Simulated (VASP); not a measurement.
# BN: convergence, relaxation of the cell

BN, P1 (no. 1), 2 atoms in the cell. VdW-DF-cx; PAW potentials N, B (PBE set). VASP 6.6.1. The cell is changed on purpose: volume scaled by 1.03.

Wanted: cell volume within 0.2 %; lattice lengths within 0.1 %; shortest distances from each atom, periodic images included within 0.005 Å.

What the run is for: cell; Accuracy asked: standard.

The series start from Plane-wave cutoff (eV): 600; k-point mesh: 8 × 8 × 6; Relaxation passes: 2; Ionic threshold (EDIFFG): -0.005; Electronic threshold (eV): 1e-6; Precision mode (PREC): Accurate; Relaxation algorithm: IBRION=2 POTIM=0.5. Each series keeps the choices made before it, and each single choice may use up half of a tolerance. Times cover all steps of a run.

## Plane-wave cutoff (eV)

| Plane-wave cutoff (eV) | Cell volume (Å³) | Lattice lengths, largest deviation against the largest value | Shortest distances from each atom, periodic images included, largest deviation (Å) | Time (s) |
|---|---|---|---|---|
| 400 | 16.22 | 6.7 % | 0.0101 | 356 |
| 460 | 17.24 | 2.2 % | 0.0015 | 390 |
| 520 | 17.68 | 0.15 % | 0.0001 | 625 |
| 600 | 17.62 | 0.43 % | 0.0006 | 393 |
| 700 | 17.58 | 0.6 % | 0.0004 | 903 |
| 840 (reference) | 17.71 | 0 % | 0.0000 | 1052 |

Chosen: 840; the next looser run is off by more than half of the tolerance, so convergence isn't shown beyond this value.

## k-point mesh

| k-point mesh | Cell volume (Å³) | Lattice lengths, largest deviation against the largest value | Shortest distances from each atom, periodic images included, largest deviation (Å) | Time (s) |
|---|---|---|---|---|
| 5 × 5 × 3 | 17.77 | 0.58 % | 0.0004 | 710 |
| 6 × 6 × 4 | 17.72 | 0.091 % | 0.0001 | 842 |
| 7 × 7 × 5 | 17.71 | 0.013 % | 0.0000 | 849 |
| 8 × 8 × 6 | 17.71 | 0.0035 % | 0.0000 | 1052 |
| 11 × 11 × 7 | 17.71 | 0.0023 % | 0.0000 | 1298 |
| 13 × 13 × 9 (reference) | 17.71 | 0 % | 0.0000 | 1472 |

Chosen: 7 × 7 × 5, the loosest value from which every tighter one stays within half of the tolerance.

## Relaxation passes

| Relaxation passes | Cell volume (Å³) | Lattice lengths, largest deviation against the largest value | Shortest distances from each atom, periodic images included, largest deviation (Å) | Time (s) |
|---|---|---|---|---|
| 1 | 17.64 | 0.33 % | 0.0001 | 572 |
| 2 | 17.71 | 0 % | 0.0000 | 849 |
| 3 (reference) | 17.71 | 0 % | 0.0000 | 744 |

Chosen: 2.

## Ionic threshold (EDIFFG)

| Ionic threshold (EDIFFG) | Cell volume (Å³) | Lattice lengths, largest deviation against the largest value | Shortest distances from each atom, periodic images included, largest deviation (Å) | Time (s) |
|---|---|---|---|---|
| -0.05 | 17.64 | 0.38 % | 0.0002 | 384 |
| -0.02 | 17.64 | 0.38 % | 0.0002 | 505 |
| -0.01 | 17.64 | 0.34 % | 0.0003 | 570 |
| -0.005 | 17.71 | 0.0026 % | 0.0001 | 849 |
| -0.002 (reference) | 17.71 | 0 % | 0.0000 | 1157 |

Chosen: -0.005.

## All choices together

| Input | Cell volume (Å³) | Lattice lengths, largest deviation against the largest value | Shortest distances from each atom, periodic images included, largest deviation (Å) | Time (s) |
|---|---|---|---|---|
| the program's defaults (naive) | 16.43 | 5.7 % | 0.0111 | 40 |
| chosen settings | 17.71 | 0.013 % | 0.0001 | 849 |
| reference settings throughout | 17.71 | 0 % | 0.0000 | 1599 |

The chosen settings stay within the tolerance of the reference run, but the reference itself isn't shown to be converged in: Plane-wave cutoff (eV), Electronic threshold (eV).

Values of the reference run: Lattice lengths: 2.512, 2.512, 3.473 Å; Shortest distances from each atom, periodic images included: 1.451, 1.451, 1.451, 2.512, 1.451, 1.451, 1.451, 2.512 Å.

## The input

INCAR.step1:
```
SYSTEM = BN
GGA = CX
LUSE_VDW = .TRUE.
AGGAC = 0.0
ISMEAR = 0
SIGMA = 0.03
LWAVE = .FALSE.
LCHARG = .FALSE.
NSW = 80
PREC = Accurate
LASPH = .TRUE.
LREAL = .FALSE.
ALGO = Normal
EDIFF = 1E-6
NELM = 120
GGA_COMPAT = .FALSE.
IBRION = 2
ISIF = 3
EDIFFG = -0.005
NELMIN = 4
ENCUT = 840
EFERMI = MIDGAP
KPAR = 8
POTIM = 0.5
```

INCAR.step3, as INCAR.step1 but for:
```
- NSW = 80
- IBRION = 2
- ISIF = 3
- EDIFFG = -0.005
- NELMIN = 4
- POTIM = 0.5
+ ISIF = 2
```

KPOINTS:
```
Automatic mesh
0
Gamma
  7 7 5
  0 0 0
```

POSCAR.step1:
```
BN
1.0
    2.5328746273      0.0000000000      0.0000000000
   -1.2590552385      2.1977792847      0.0000000000
   -0.6369096944     -1.0988896423      3.0524680850
N B
1 1
Direct
    0.6685060000      0.3323850000      0.9849990000
    0.9796430000      0.9834990000      0.0018060000
```

Commands (each step's output is kept before the next begins):
```
cat potpaw_PBE.64/N/POTCAR potpaw_PBE.64/B/POTCAR > POTCAR
cp INCAR.step1 INCAR
cp POSCAR.step1 POSCAR
mpirun -np 8 vasp_std > vasp.out
cp CONTCAR POSCAR
mpirun -np 8 vasp_std > vasp.out
cp CONTCAR POSCAR
cp INCAR.step3 INCAR
mpirun -np 8 vasp_std > vasp.out
```

The chosen input took VASP 6.6.1 849 s on 8 cores (AMD EPYC 7R43 (Zen 3)), a shared host.

## An input that fails: too few ionic steps

It ends without the result that was asked for.

Changes against the starting input:
```
(steps 1 and 2)
- NSW = 80
- NELM = 120
+ NSW = 2
+ NELM = 100
```
